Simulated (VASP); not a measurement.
Level of theory: PBE GGA, VASP's PBE PAW potentials (set 64) (plane waves; VASP).

The input files of a VASP run:

### INCAR
```
PREC = Accurate
LREAL = .FALSE.
EDIFFG = -0.001
SIGMA = 0.05
LASPH = .TRUE.   ! aspherical one-centre terms
GGA = PE   ! PBE
EDIFF = 1E-7   ! SCF stop (eV)
NSW = 40   ! most ionic steps
ISMEAR = 0
ISIF = 3   ! ions, shape and volume
LCHARG = .FALSE.
ALGO = Normal
ENCUT = 400
LMAXMIX = 4
IBRION = 2   ! conjugate gradients
NELM = 100   ! most electronic steps
SYSTEM = CsCl
LWAVE = .FALSE.
```

KPOINTS:
```
K-points
0
G
  5 5 5
```

File POSCAR:
```
CsCl
1.0
  4.1200000000   0.0000000000   0.0000000000
  0.0000000000   4.1200000000   0.0000000000
  0.0000000000   0.0000000000   4.1200000000
Cs Cl
1 1
direct
  0.0291262136   0.0121359223   0.0000000000
  0.5000000000   0.5000000000   0.5000000000
```

POTCAR, in this order: Cs_sv Cl (PBE.64 set). Program: vasp_std.

The resulting files:

### OUTCAR
```
 ion  position               nearest neighbor table
   1  0.029  0.012  0.000-
   2  0.500  0.500  0.500-
  LATTYP: Found a simple cubic cell.
 ALAT       =     4.1200000000
 Subroutine PRICEL returns:
 Original cell was already a primitive cell.
 Subroutine GETGRP returns: Found  2 space group operations
The static configuration has the point symmetry C_1h.
The dynamic configuration has the point symmetry C_1h.
 Subroutine INISYM returns: Found  2 space group operations
 Subroutine IBZKPT returns following result:
 Found     39 irreducible k-points:

 Following reciprocal coordinates:
            Coordinates               Weight
  0.000000  0.000000  0.000000      1.000000
  0.200000  0.000000  0.000000      2.000000
  0.000000  0.200000  0.000000      2.000000
  0.000000  0.000000  0.200000      2.000000
  0.400000  0.000000  0.000000      2.000000
  0.000000  0.400000  0.000000      2.000000
  0.000000  0.000000  0.400000      2.000000
  0.200000  0.200000  0.000000      2.000000
  0.000000  0.200000  0.200000      4.000000
  0.200000  0.000000  0.200000      4.000000
 -0.200000  0.200000  0.000000      2.000000
  0.400000  0.200000  0.000000      2.000000
  0.000000  0.400000  0.200000      4.000000
  0.200000  0.000000  0.400000      4.000000
 -0.200000  0.400000  0.000000      2.000000
 -0.400000  0.000000  0.200000      4.000000
  0.000000  0.200000  0.400000      4.000000
  0.400000 -0.200000  0.000000      2.000000
  0.200000  0.400000  0.000000      2.000000
  0.400000  0.400000  0.000000      2.000000
  0.000000  0.400000  0.400000      4.000000
  0.400000  0.000000  0.400000      4.000000
 -0.400000  0.400000  0.000000      2.000000
  0.200000  0.200000  0.200000      4.000000
...
```

### OSZICAR
```
...
DAV:   1    -0.653782057989E+01    0.26684E-03   -0.17543E+00   936   0.887E+00    0.416E-01
DAV:   2    -0.654031453141E+01   -0.24940E-02   -0.51291E-02  1132   0.176E+00    0.176E-01
DAV:   3    -0.653969252861E+01    0.62200E-03   -0.10324E-03  1148   0.254E-01    0.945E-02
DAV:   4    -0.653949380156E+01    0.19873E-03   -0.61096E-04  1136   0.172E-01    0.319E-02
DAV:   5    -0.653949488844E+01   -0.10869E-05   -0.44460E-05  1124   0.513E-02    0.138E-02
DAV:   6    -0.653949649574E+01   -0.16073E-05   -0.49061E-06  1196   0.171E-02    0.525E-03
DAV:   7    -0.653949700872E+01   -0.51298E-06   -0.68708E-07  1116   0.621E-03    0.176E-03
DAV:   8    -0.653949708984E+01   -0.81117E-07   -0.12848E-07   748   0.293E-03
   7 F= -.65394971E+01 E0= -.65394971E+01  d E =-.301583E-02
       N       E                     dE             d eps       ncg     rms          rms(c)
DAV:   1    -0.653184162782E+01    0.76554E-02   -0.70259E+00   936   0.178E+01    0.835E-01
DAV:   2    -0.654170165590E+01   -0.98600E-02   -0.20928E-01  1124   0.356E+00    0.342E-01
DAV:   3    -0.653932553658E+01    0.23761E-02   -0.40078E-03  1128   0.506E-01    0.185E-01
DAV:   4    -0.653856964785E+01    0.75589E-03   -0.23913E-03  1128   0.343E-01    0.619E-02
DAV:   5    -0.653857139124E+01   -0.17434E-05   -0.17426E-04  1140   0.101E-01    0.277E-02
DAV:   6    -0.653857373667E+01   -0.23454E-05   -0.20382E-05  1184   0.347E-02    0.104E-02
DAV:   7    -0.653857502295E+01   -0.12863E-05   -0.25906E-06  1120   0.122E-02    0.366E-03
DAV:   8    -0.653857524885E+01   -0.22590E-06   -0.57658E-07  1152   0.577E-03    0.884E-04
DAV:   9    -0.653857520977E+01    0.39080E-07   -0.57934E-08   668   0.202E-03
   8 F= -.65385752E+01 E0= -.65385752E+01  d E =-.209395E-02
       N       E                     dE             d eps       ncg     rms          rms(c)
DAV:   1    -0.653635276089E+01    0.22225E-02   -0.32375E+00   940   0.120E+01    0.584E-01
DAV:   2    -0.654143468046E+01   -0.50819E-02   -0.93336E-02  1120   0.238E+00    0.262E-01
DAV:   3    -0.654021653069E+01    0.12181E-02   -0.19584E-03  1116   0.344E-01    0.143E-01
DAV:   4    -0.653977148952E+01    0.44504E-03   -0.12326E-03  1124   0.241E-01    0.481E-02
DAV:   5    -0.653976051501E+01    0.10975E-04   -0.86903E-05  1132   0.716E-02    0.192E-02
DAV:   6    -0.653975737117E+01    0.31438E-05   -0.89222E-06  1196   0.232E-02    0.706E-03
DAV:   7    -0.653975712402E+01    0.24715E-06   -0.13679E-06  1112   0.866E-03    0.234E-03
DAV:   8    -0.653975709971E+01    0.24311E-07   -0.26409E-07  1124   0.396E-03
   9 F= -.65397571E+01 E0= -.65397571E+01  d E =-.327584E-02
       N       E                     dE             d eps       ncg     rms          rms(c)
DAV:   1    -0.654710408606E+01   -0.73470E-02   -0.28107E-01   936   0.363E+00    0.452E-01
DAV:   2    -0.654133684076E+01    0.57672E-02   -0.13866E-02  1096   0.832E-01    0.169E-01
DAV:   3    -0.654000817823E+01    0.13287E-02   -0.32019E-03  1024   0.355E-01    0.814E-02
DAV:   4    -0.653990420274E+01    0.10398E-03   -0.21329E-04  1152   0.100E-01    0.282E-02
DAV:   5    -0.653989648723E+01    0.77155E-05   -0.19326E-05  1152   0.312E-02    0.116E-02
DAV:   6    -0.653989507929E+01    0.14079E-05   -0.19761E-06  1128   0.107E-02    0.215E-03
DAV:   7    -0.653989506195E+01    0.17344E-07   -0.96261E-08   816   0.277E-03
  10 F= -.65398951E+01 E0= -.65398951E+01  d E =-.137962E-03
       N       E                     dE             d eps       ncg     rms          rms(c)
DAV:   1    -0.654044099801E+01   -0.54592E-03   -0.20582E-02   936   0.985E-01    0.123E-01
DAV:   2    -0.654001404254E+01    0.42696E-03   -0.10169E-03  1084   0.225E-01    0.456E-02
DAV:   3    -0.653991893820E+01    0.95104E-04   -0.22939E-04  1036   0.951E-02    0.222E-02
DAV:   4    -0.653991486464E+01    0.40736E-05   -0.15994E-05  1156   0.274E-02    0.771E-03
DAV:   5    -0.653991590442E+01   -0.10398E-05   -0.13536E-06  1156   0.832E-03    0.314E-03
DAV:   6    -0.653991646497E+01   -0.56055E-06   -0.12832E-07   804   0.287E-03    0.508E-04
DAV:   7    -0.653991648766E+01   -0.22686E-07   -0.17656E-08   648   0.117E-03
  11 F= -.65399165E+01 E0= -.65399165E+01  d E =-.159388E-03
       N       E                     dE             d eps       ncg     rms          rms(c)
DAV:   1    -0.654074638254E+01   -0.82992E-03   -0.58450E-02   936   0.166E+00    0.141E-01
DAV:   2    -0.654023985169E+01    0.50653E-03   -0.13354E-03  1116   0.288E-01    0.734E-02
DAV:   3    -0.653998605800E+01    0.25379E-03   -0.46942E-04  1120   0.158E-01    0.229E-02
DAV:   4    -0.653998285361E+01    0.32044E-05   -0.29120E-05  1144   0.409E-02    0.111E-02
DAV:   5    -0.653998423131E+01   -0.13777E-05   -0.24293E-06  1152   0.112E-02    0.379E-03
DAV:   6    -0.653998465192E+01   -0.42061E-06   -0.35685E-07  1128   0.482E-03    0.786E-04
DAV:   7    -0.653998467740E+01   -0.25482E-07   -0.27086E-08   700   0.149E-03
  12 F= -.65399847E+01 E0= -.65399847E+01  d E =-.681897E-04
       N       E                     dE             d eps       ncg     rms          rms(c)
DAV:   1    -0.654022785818E+01   -0.24321E-03   -0.17890E-02   936   0.919E-01    0.780E-02
DAV:   2    -0.654007158895E+01    0.15627E-03   -0.40859E-04  1124   0.159E-01    0.406E-02
DAV:   3    -0.653999375382E+01    0.77835E-04   -0.14485E-04  1132   0.877E-02    0.127E-02
DAV:   4    -0.653999321192E+01    0.54190E-06   -0.88075E-06  1152   0.225E-02    0.615E-03
DAV:   5    -0.653999390002E+01   -0.68810E-06   -0.75382E-07  1160   0.623E-03    0.211E-03
DAV:   6    -0.653999407160E+01   -0.17157E-06   -0.10084E-07   792   0.269E-03    0.404E-04
DAV:   7    -0.653999407813E+01   -0.65316E-08   -0.16710E-08   648   0.114E-03
  13 F= -.65399941E+01 E0= -.65399941E+01  d E =-.775905E-04
       N       E                     dE             d eps       ncg     rms          rms(c)
DAV:   1    -0.653999480427E+01   -0.73267E-06   -0.56684E-05  1008   0.518E-02    0.439E-03
DAV:   2    -0.653999439854E+01    0.40573E-06   -0.12937E-06  1120   0.900E-03    0.230E-03
DAV:   3    -0.653999415169E+01    0.24684E-06   -0.46378E-07  1136   0.498E-03    0.716E-04
DAV:   4    -0.653999409480E+01    0.56894E-07   -0.25309E-08   624   0.128E-03
  14 F= -.65399941E+01 E0= -.65399941E+01  d E =-.776071E-04
       N       E                     dE             d eps       ncg     rms          rms(c)
DAV:   1    -0.654002510411E+01   -0.30952E-04   -0.18327E-03   936   0.294E-01    0.279E-02
DAV:   2    -0.654000499064E+01    0.20113E-04   -0.40654E-05  1104   0.488E-02    0.137E-02
DAV:   3    -0.653999689273E+01    0.80979E-05   -0.17867E-05  1096   0.291E-02    0.505E-03
DAV:   4    -0.653999619565E+01    0.69708E-06   -0.84657E-07  1180   0.684E-03    0.196E-03
DAV:   5    -0.653999598568E+01    0.20997E-06   -0.80812E-08   700   0.229E-03    0.728E-04
DAV:   6    -0.653999592458E+01    0.61103E-07   -0.19875E-08   648   0.109E-03
  15 F= -.65399959E+01 E0= -.65399959E+01  d E =-.182978E-05
       N       E                     dE             d eps       ncg     rms          rms(c)
DAV:   1    -0.653999593450E+01    0.51178E-07   -0.14425E-07   584   0.271E-03    0.242E-04
DAV:   2    -0.653999593735E+01   -0.28480E-08   -0.94128E-09   600   0.876E-04
  16 F= -.65399959E+01 E0= -.65399959E+01  d E =-.184255E-05
       N       E                     dE             d eps       ncg     rms          rms(c)
DAV:   1    -0.654000167170E+01   -0.57372E-05   -0.64327E-04   936   0.173E-01    0.144E-02
DAV:   2    -0.653999793353E+01    0.37382E-05   -0.25447E-05  1156   0.379E-02    0.634E-03
DAV:   3    -0.653999643681E+01    0.14967E-05   -0.24258E-06  1136   0.108E-02    0.291E-03
DAV:   4    -0.653999646494E+01   -0.28129E-07   -0.45212E-07  1164   0.483E-03
  17 F= -.65399965E+01 E0= -.65399965E+01  d E =-.527586E-06
```

### OUTCAR
```
------------------------ aborting loop because EDIFF is reached ----------------------------------------
  FORCE on cell =-STRESS in cart. coord.  units (eV):
  Direction    XX          YY          ZZ          XY          YZ          ZX
  --------------------------------------------------------------------------------------
  Total       -0.0004399      0.0012536      0.0011022     -0.0008722      0.0000000      0.0000000
  in kB       -0.0094638      0.0269670      0.0237091     -0.0187623      0.0000000      0.0000000
  external PRESSURE =       0.0137375 kB  Pullay stress =       0.0000000 kB
  volume of cell :       74.48
      direct lattice vectors                 reciprocal lattice vectors
     4.207782449 -0.000067404  0.000000000     0.237654872  0.000003673  0.000000000
    -0.000065027  4.207140687  0.000000000     0.000003808  0.237691124  0.000000000
     0.000000000  0.000000000  4.207296678     0.000000000  0.000000000  0.237682312
 POSITION                                       TOTAL-FORCE (eV/Angst)
 -----------------------------------------------------------------------------------
      0.06064      0.02550      0.00000         0.000621      0.000228      0.000000
      2.16578      2.12909      2.10365        -0.000621     -0.000228      0.000000
 -----------------------------------------------------------------------------------
    total drift:                               -0.000022      0.000171      0.000000
  FREE ENERGIE OF THE ION-ELECTRON SYSTEM (eV)
  ---------------------------------------------------
  free  energy   TOTEN  =        -6.5399964649 eV

  energy  without entropy=       -6.5399964649  energy(sigma->0) =       -6.53999646

 reached required accuracy - stopping structural energy minimisation
```
(Selected blocks of OUTCAR.)

**CONTCAR**
```
CsCl
   1.00000000000000
     4.2077824494568628   -0.0000674040534507    0.0000000000000000
    -0.0000650266849031    4.2071406866631325    0.0000000000000000
     0.0000000000000000    0.0000000000000000    4.2072966777130496
  Cs              Cl
     1     1
Direct
     0.0144113489831213    0.0060621557202851    0.0000000000000000
     0.5147148646168799    0.5060737665797119    0.5000000000000000
```

Energy and stress use the plane-wave basis of the starting cell.

The compound is CsCl in the CsCl type structure. In the starting cell atoms are displaced from their ideal sites. This run relaxes it. Symmetry was kept, so distortions that lower it aren't found.
